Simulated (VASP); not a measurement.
Method: PBE GGA, VASP's PBE PAW potentials (set 64) (plane waves; VASP).

The input files of a VASP run:

**INCAR**
```
# general
SYSTEM = LiH
PREC   = Accurate
ENCUT  = 600   # plane-wave cut-off (eV)
LREAL  = .False.   # projection in real space or not
LASPH  = .True.   # aspherical one-centre terms

# electronic loop
EDIFF  = 1E-7   # SCF stop (eV)
NELM   = 100   # most electronic steps
ALGO   = Normal   # blocked Davidson

# smearing
ISMEAR = 0   # Gaussian
SIGMA  = 0.05   # width (eV)

# functional
GGA    = PE   # PBE

# ions
ISIF   = 2

# output
LWAVE  = .False.
LCHARG = .False.
```

POSCAR:
```
LiH
2.8272780
  0.0000000000   0.7071067076   0.7071067076
  0.7071067076   0.0000000000   0.7071067076
  0.7071067076   0.7071067076   0.0000000000
Li H
1 1
Cartesian
  0.0000000000   0.0000000000  -0.0265272817
  0.7071067076   0.7071067076   0.7071067076
```

### KPOINTS
```
Automatic
0
G
 10 10 10
0 0 0
```

POTCAR, in this order: Li_sv H (PBE.64 set). Program: vasp_std.

Problem. What will the output report for the number of irreducible k-points (NKPTS), number of bands (NBANDS), largest plane-wave count, number of space-group operations, FFT grid (NGX, NGY, NGZ)?

Solution. 
```yaml
number of irreducible k-points (NKPTS): 102
number of bands (NBANDS): 6
largest_plane_wave_count: 548
number_of_space_group_operations: 8
FFT grid (NGX, NGY, NGZ): 24 × 24 × 24
```

The compound is LiH in the rock salt structure. This cell was strained or had an atom moved on purpose.
